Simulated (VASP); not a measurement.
# Li (Im-3m) in VASP: further runs

Runs on Li. Level: r2SCAN. Tasks: single point.

Everything below comes from runs of VASP 6.6.1. Logs are shortened: lines on timing, memory, paths and dates and some standing lists are left out, and cuts for length are marked.

## Step 1: Starting point

Symmetry: Im-3m, No. 229, cubic system. Conventional cell: a = 3.476 Å, b = 3.476 Å, c = 3.476 Å, α = 90.00°, β = 90.00°, γ = 90.00°. Li (site symmetry m-3m) is surrounded by 8 Li at 3.01 Å.

## Step 2: Single point, r2SCAN

Contents of POSCAR:

```
Li
1.0
   -1.7379403969      1.7379403969      1.7379403969
    1.7379403969     -1.7379403969      1.7379403969
    1.7379403969      1.7379403969     -1.7379403969
Li
1
Direct
    0.0000000000      0.0000000000      0.0000000000
```

Contents of INCAR.step1:

```
PREC = Accurate ; ENCUT = 520
ISMEAR = 1 ; SIGMA = 0.2
LREAL = False ; LASPH = True
NELM = 80 ; NBANDS = 8
GGA = PE ; ALGO = Normal
EDIFF = 1E-4 ; LWAVE = True
LCHARG = False
```

Contents of INCAR.step2:

```
PREC = Accurate ; ENCUT = 520
EDIFF = 1E-7 ; ISMEAR = 1
SIGMA = 0.2 ; LREAL = False
LASPH = True ; NELM = 80
ALGO = Normal ; ISIF = 2
LWAVE = False ; LCHARG = True
METAGGA = R2SCAN ; LMIXTAU = True
LELF = True ; LVHAR = True
NBANDS = 8 ; ISTART = 1
```

Contents of KPOINTS:

```
regular mesh
0
Gamma
  13 13 13
```

Potentials or basis: VASP PAW PBE potentials, release 64 (Li_sv).

Launch:

```
> cat potpaw_PBE.64/Li_sv/POTCAR > POTCAR
> cp INCAR.step1 INCAR
> mpirun -np 1 vasp_std > vasp.out
> cp INCAR.step2 INCAR
> mpirun -np 1 vasp_std > vasp.out
```

OUTCAR:

```text
PREC = Accurate
   ENCUT = 520
   EDIFF = 1E-7
   ISMEAR = 1
   LREAL = False
   LASPH = True
   NELM = 80
   ISIF = 2
   METAGGA = R2SCAN
   ISTART = 1

 ion  position               nearest neighbor table
   1  0.000  0.000  0.000-

  LATTYP: Found a body centered cubic cell.
 ALAT       =     3.4758807938

  Lattice vectors:

 A1 = (  -1.7379403969,   1.7379403969,   1.7379403969)
 A2 = (   1.7379403969,  -1.7379403969,   1.7379403969)
 A3 = (   1.7379403969,   1.7379403969,  -1.7379403969)

Analysis of symmetry for initial positions (statically):
=====================================================================
 Subroutine PRICEL returns:
 Original cell was already a primitive cell.

 Routine SETGRP: Setting up the symmetry group for a
 body centered cubic supercell.

 Subroutine GETGRP returns: Found 48 space group operations
 (whereof 48 operations were pure point group operations)
 out of a pool of 48 trial point group operations.

The static configuration has the point symmetry O_h .

Analysis of symmetry for dynamics (positions and initial velocities):
=====================================================================
 Subroutine PRICEL returns:
 Original cell was already a primitive cell.

 Routine SETGRP: Setting up the symmetry group for a
 body centered cubic supercell.

 Subroutine GETGRP returns: Found 48 space group operations
 (whereof 48 operations were pure point group operations)
 out of a pool of 48 trial point group operations.

The dynamic configuration has the point symmetry O_h .

 Subroutine INISYM returns: Found 48 space group operations
 (whereof 48 operations are pure point group operations),
 and found     1 'primitive' translations

----------------------------------------------------------------------------------------

                                     Primitive cell

  volume of cell :      20.9974

  direct lattice vectors                    reciprocal lattice vectors
    -1.737940397  1.737940397  1.737940397     0.000000000  0.287696863  0.287696863
     1.737940397 -1.737940397  1.737940397     0.287696863  0.000000000  0.287696863
     1.737940397  1.737940397 -1.737940397     0.287696863  0.287696863  0.000000000

  length of vectors
     3.010201068  3.010201068  3.010201068     0.406864805  0.406864805  0.406864805

  position of ions in fractional coordinates (direct lattice)
     0.000000000  0.000000000  0.000000000

  ion indices of the primitive-cell ions
   primitive index   ion index
                 1           1

----------------------------------------------------------------------------------------

 KPOINTS: regular mesh

Automatic generation of k-mesh.
 Grid dimensions read from file:
 generate k-points for:   13   13   13

 Generating k-lattice:

  Cartesian coordinates                     Fractional coordinates (reciprocal lattice)
     0.000000000  0.022130528  0.022130528     0.076923077  0.000000000  0.000000000
     0.022130528  0.000000000  0.022130528     0.000000000  0.076923077  0.000000000
     0.022130528  0.022130528  0.000000000     0.000000000  0.000000000  0.076923077

  Length of vectors
     0.031297293  0.031297293  0.031297293

  Shift w.r.t. Gamma in fractional coordinates (k-lattice)
     0.000000000  0.000000000  0.000000000

 Subroutine IBZKPT returns following result:
 ===========================================

 Found     84 irreducible k-points:

 Following reciprocal coordinates:
            Coordinates               Weight
  0.000000  0.000000  0.000000      1.000000
  0.076923  0.000000  0.000000     12.000000
  0.153846  0.000000  0.000000     12.000000
  0.230769  0.000000  0.000000     12.000000
  0.307692  0.000000  0.000000     12.000000
  0.384615  0.000000  0.000000     12.000000
[... 16 lines left out ...]
  0.153846  0.076923  0.076923     24.000000
  0.230769  0.076923  0.076923     24.000000
 [... further k-points ...]
   k-points           NKPTS =     84   k-points in BZ     NKDIM =     84   number of bands    NBANDS=      8
   number of dos      NEDOS =    301   number of ions     NIONS =      1
   total plane-waves  NPLWV =  13824
   dimension x,y,z NGX =    24 NGY =   24 NGZ =   24
   dimension x,y,z NGXF=    48 NGYF=   48 NGZF=   48
   ions per type =               1
   NGX,Y,Z   is equivalent  to a cutoff of  13.25, 13.25, 13.25 a.u.
   NGXF,Y,Z  is equivalent  to a cutoff of  26.51, 26.51, 26.51 a.u.
 SYSTEM =  unknown system
   PREC   = accura    normal or accurate (medium, high low for compatibility)
   ISTART =      1    job   : 0-new  1-cont  2-samecut
   ICHARG =      0    charge: 1-file 2-atom 10-const
   ISPIN  =      1    spin polarized calculation?
   LNONCOLLINEAR =      F non collinear calculations
   LSORBIT =      F    spin-orbit coupling
   LASPH  =      T    aspherical Exc in radial PAW
   ENCUT  =  520.0 eV  38.22 Ry    6.18 a.u.   5.60  5.60  5.60*2*pi/ulx,y,z
   NELM   =     80;   NELMIN=  2; NELMDL=  0     # of ELM steps
   EDIFF  = 0.1E-06   stopping-criterion for ELM
   LREAL  =      F    real-space projection
   EDIFFG = 0.1E-05   stopping-criterion for IOM
   NSW    =      0    number of steps for IOM
   IBRION =     -1    ionic relax: 0-MD 1-quasi-New 2-CG
   NFREE  =      0    steps in history (QN), initial steepest desc. (CG)
   ISIF   =      2    stress and relaxation
   ISYM   =      2    0-nonsym 1-usesym 2-fastsym
   POTIM  = 0.5000    time-step for ionic-motion
   TEBEG  =    0.0;   TEEND  =   0.0 temperature during run
   PSTRESS=    0.0 pullay stress
   NELECT =       3.0000    total number of electrons
   NUPDOWN=      -1.0000    fix difference up-down
   EMIN   =  10.00;   EMAX   =-10.00  energy-range for DOS
   EFERMI =   0.00;   METHOD = LEGACY
   ISMEAR =     1;   SIGMA  =   0.20  broadening in eV -4-tet -1-fermi 0-gaus
   EFERMI_NEDOS =   21; number of points for ismear=-14 and -15
   IALGO  =     38    algorithm
   IMIX   =      4    mixing-type and parameters
     AMIX     =   0.40;   BMIX     =  1.00
     AMIX_MAG =   1.60;   BMIX_MAG =  1.00
  volume/ion in A,a.u.               =      21.00       141.70
  Fermi-wavevector in a.u.,A,eV,Ry     =   0.855842  1.617307  9.965804  0.732466
  Thomas-Fermi vector in A             =   1.972653
   LORBIT       =      0    0 simple, 1 ext, 2 COOP (PROOUT), +10 PAW based schemes
   METAGGA = R2SCAN    functional components
   LHFCALC =     F    Hartree Fock is set to
   AEXX    =    0.0000 exact exchange contribution
   IVDW    =     0    specifies the selected vdW correction
   LEPSILON=     F    determine dielectric tensor
   LRPA    =     F    only Hartree local field effects (RPA)
 non-spin polarized calculation
 Methfessel and Paxton  Order N= 1 SIGMA  =   0.20
  energy-cutoff  :      520.00
  volume of cell :       21.00
 maximum number of plane-waves:       577
   NGX = 11   NGY = 11   NGZ = 11

 number of electron       2.9999991 magnetization

 Free energy of the ion-electron system (eV)
  ---------------------------------------------------
  ext. energy  EPLUGINS =         0.00000000
  ---------------------------------------------------
  free energy    TOTEN  =        -2.38227400 eV

  energy without entropy =       -2.38275348  energy(sigma->0) =       -2.38243383

 E-fermi :   0.6151     XC(G=0):  -7.3561

 val. band max:        0.5721054755   @ k =  -0.3846   0.4615   0.0769
 cond. band min:       0.6334435194   @ k =   0.4615   0.0000   0.0000
 fundamental gap:      0.0613380439
 Fermi energy:         0.6150588625

 k-point     1 :       0.0000    0.0000    0.0000
  band No.  band energies     occupation
      1     -47.6131      2.00000
      2      -3.2681      2.00000
      3      16.4769      0.00000
      4      16.4784      0.00000
      5      16.4784      0.00000
      6      20.6322      0.00000
      7      20.6325      0.00000
      8      20.6325      0.00000

 k-point     2 :       0.0769    0.0000    0.0000
  band No.  band energies     occupation
      1     -47.6122      2.00000
      2      -3.1485      2.00000
      3      15.5120      0.00000
      4      15.8109      0.00000
      5      16.2347      0.00000
      6      19.3382      0.00000
      7      19.3755      0.00000
      8      20.9538      0.00000

 k-point     3 :       0.1538    0.0000    0.0000
  band No.  band energies     occupation
      1     -47.6094      2.00000
      2      -2.7878      2.00000
      3      13.1041      0.00000
      4      14.6283      0.00000
      5      15.5878      0.00000
      6      17.8587      0.00000
      7      18.4849      0.00000
      8      20.7259      0.00000

 k-point     4 :       0.2308    0.0000    0.0000
  band No.  band energies     occupation
      1     -47.6054      2.00000
      2      -2.1873      2.00000
      3      10.4167      0.00000
      4      13.5350      0.00000
      5      14.7928      0.00000
      6      16.6120      0.00000
      7      18.2481      0.00000
      8      21.1461      0.00000

 k-point     5 :       0.3077    0.0000    0.0000
  band No.  band energies     occupation
      1     -47.6011      2.00000
      2      -1.3563      2.00000
      3       7.9150      0.00000
      4      12.6758      0.00000
      5      14.0808      0.00000
      6      15.6700      0.00000
      7      18.2806      0.00000
      8      22.0197      0.00000
[... 177 lines left out ...]
 k-point    22 :       0.0769    0.0769    0.0769
  band No.  band energies     occupation
      1     -47.6077      2.00000
      2      -2.5475      2.00000
      3      13.1423      0.00000
      4      13.1423      0.00000
      5      13.4593      0.00000
      6      19.0792      0.00000
      7      19.0792      0.00000
      8      22.1671      0.00000

 k-point    23 :       0.1538    0.0769    0.0769
  band No.  band energies     occupation
      1     -47.6041      2.00000
      2      -1.9464      2.00000
      3      10.4973      0.00000
      4      12.0280      0.00000
      5      12.5584      0.00000
      6      19.1702      0.00000
      7      19.4253      0.00000
      8      22.1338      0.00000

 k-point    24 :       0.2308    0.0769    0.0769
  band No.  band energies     occupation
      1     -47.6002      2.00000
      2      -1.1117      2.00000
      3       8.0068      0.00000
      4      11.1545      0.00000
      5      11.8688      0.00000
      6      18.8658      0.00000
      7      19.5986      0.00000
      8      22.6087      0.00000

 [... further k-points ...]

------------------------ aborting loop because EDIFF is reached ----------------------------------------

  FORCE on cell =-STRESS in cart. coord.  units (eV):
  Direction    XX          YY          ZZ          XY          YZ          ZX
  --------------------------------------------------------------------------------------
  -------------------------------------------------------------------------------------
  Total       -0.0283313     -0.0283313     -0.0283313      0.0000000     -0.0000000      0.0000000
  in kB       -2.1617828     -2.1617828     -2.1617828      0.0000000     -0.0000000      0.0000000
  external PRESSURE =      -2.1617828 kB  Pullay stress =       0.0000000 kB

 VOLUME and BASIS-vectors are now :
 -----------------------------------------------------------------------------
  energy-cutoff  :      520.00
  volume of cell :       21.00
      direct lattice vectors                 reciprocal lattice vectors
    -1.737940397  1.737940397  1.737940397     0.000000000  0.287696863  0.287696863
     1.737940397 -1.737940397  1.737940397     0.287696863  0.000000000  0.287696863
     1.737940397  1.737940397 -1.737940397     0.287696863  0.287696863  0.000000000

 POSITION                                       TOTAL-FORCE (eV/Angst)
 -----------------------------------------------------------------------------------
      0.00000      0.00000      0.00000        -0.000000      0.000000      0.000000
 -----------------------------------------------------------------------------------
    total drift:                                0.000000      0.000000     -0.000000

  FREE ENERGIE OF THE ION-ELECTRON SYSTEM (eV)
  ---------------------------------------------------
  free  energy   TOTEN  =        -2.3822740032 eV

  energy  without entropy=       -2.3827534787  energy(sigma->0) =       -2.38243383
```

It took 33 s on 1 thread of Intel Xeon Platinum 8559C (Emerald Rapids), shared host; peak memory 0.14 GiB.

What came out:

* Free energy: -2.3823 eV
* Band gap on the k mesh: none (metal or under the smearing width)

Caveat: the cutoff is under 1.25 times the usual one of these potentials, so pressure, stress and relaxed cells hold a basis-set (Pulay) error; the PAW data sets were made with another functional, which shifts forces and pressure a little.

(Continued in part 2 of 2.)
